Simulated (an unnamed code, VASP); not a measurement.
## One calculation of CsB5, two programs

```
Cs B
1.0
     0.00000    3.62968    3.62968
     3.62968    0.00000    3.62968
     3.62968    3.62968    0.00000
Cs B
1 5
Direct
  0.00000 0.00000 0.00000
  0.25000 0.25000 0.25000
  0.24644 0.58452 0.58452
  0.58452 0.58452 0.58452
  0.58452 0.24644 0.58452
  0.58452 0.58452 0.24644
```

Change from the starting cell: species swapped into the HoCu5 type (F-43m, No. 216).

Alike in both runs: functional PBE; k mesh 4 × 4 × 4; occupations gaussian, width 0.1 eV; no spin polarisation.

The unnamed code relaxed the structure, and its values are those at the end. VASP's run is a single point on that final structure, the one shown.

|  | VASP | unnamed code |
| --- | --- | --- |
| version | VASP 6.6.1 | unnamed code |
| potentials or method | VASP PAW PBE potentials, release 64 (Cs_sv, B) | scalar-relativistic, plane waves, PAW |
| plane-wave cutoff (eV) | 520 | 420 |
| valence electrons in the cell | 24 | 24 |

```csv
,VASP,unnamed code,unnamed code less VASP
gap on the k mesh at the Fermi level (eV),none,none,-
pressure (GPa),0.1,0.0,-0.16
rms of the force components (eV/Å),0.010,0.014,+0.0039
```

A gap of «none» marks a metal or a gap that the smearing closes. With one functional, cell and mesh, what is left measures potentials, basis and numerics.

Caveats: the k mesh is coarse (spacing up to 0.37 Å⁻¹), so the values aren't converged. The runs have no spin-orbit coupling, so splittings on Cs are missing.

Run times:

|  | unnamed code | VASP |
| --- | --- | --- |
| wall time | 7.4 s | not given |
| run on | 1 thread | 1 core |
| processor | AMD EPYC 9R45 (Zen 5) | Intel Xeon Platinum 8375C (Ice Lake) |
| launch command | `dft run input.yaml --threads 1 --pin off --max-ram 2048MiB --backend cpu --events-out ev --progress --plain --runs-dir out` | `mpirun -np 1 vasp_std > vasp.out` |

Each time is that of a single run on a host shared with other jobs, which can slow it. The unnamed code's time covers its whole relaxation, of 13 steps. The unnamed code was a development build.
